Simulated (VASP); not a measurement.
Method: PBEsol GGA, VASP's PBE PAW potentials (set 64) (plane waves; VASP).

Input for VASP

### POSCAR
```
ZnCl2
1
   -2.7883666354     2.7883666354     4.9295341838
    2.7883666354    -2.7883666354     4.9295341838
    2.7883666354     2.7883666354    -4.9295341838
Zn Cl
2 4
Direct
  0.7500000000   0.2500000000   0.5000000000
  0.0000000000   0.0000000000   0.0000000000
  0.1072077566   0.1250000000   0.4822077566
  0.8750000000   0.3572077566   0.9822077566
  0.6427922434   0.6250000000   0.5177922434
  0.3750000000   0.8927922434   0.0177922434
```

KPOINTS:
```
Automatic
0
Gamma
  7 7 7
```

INCAR:
```
! general
SYSTEM   =  ZnCl2
PREC     =  Accurate
ENCUT    =  400   ! plane-wave cut-off (eV)
LREAL    =  .FALSE.   ! projection in real space or not
LASPH    =  .TRUE.
NBANDS   =  93

! electronic loop
EDIFF    =  1E-7
NELM     =  100   ! most electronic steps
ALGO     =  Normal   ! blocked Davidson
LMAXMIX  =  4

! smearing
ISMEAR   =  0
SIGMA    =  0.01

! functional
GGA      =  PS

! output
LWAVE    =  .FALSE.
LCHARG   =  .FALSE.
NEDOS    =  1001   ! DOS grid

! other
LOPTICS  =  .TRUE.
CSHIFT   =  0.1
```

POTCAR, in this order: Zn Cl (PBE.64 set). Program: vasp_std.

### Question
What does the run give for the energy per atom (σ→0), band gap (on the k-mesh)?

### Answer

The energy per atom (σ→0) is -2.977 eV/atom. The band gap (on the k-mesh) comes out as 4.04 eV.

### OSZICAR
```
...
DAV:  10    -0.178601697152E+02   -0.33244E-03   -0.17222E-04  8528   0.921E-02    0.518E-02
DAV:  11    -0.178602106975E+02   -0.40982E-04   -0.15391E-04  8640   0.611E-02    0.188E-02
DAV:  12    -0.178602123353E+02   -0.16378E-05   -0.85744E-06  8504   0.117E-02    0.112E-02
DAV:  13    -0.178602132744E+02   -0.93913E-06   -0.24547E-06  8248   0.457E-03    0.439E-03
DAV:  14    -0.178602131202E+02    0.15416E-06   -0.17023E-07  8624   0.157E-03    0.179E-03
DAV:  15    -0.178602130732E+02    0.47049E-07   -0.55023E-08  7472   0.841E-04
   1 F= -.17860213E+02 E0= -.17860213E+02  d E =-.236932E-13
 imaginary and real dielectric function
```

The structure comes from a computed database's ZnCl2 entry (I-42d); how it stands against other phases isn't given here. It was relaxed first.
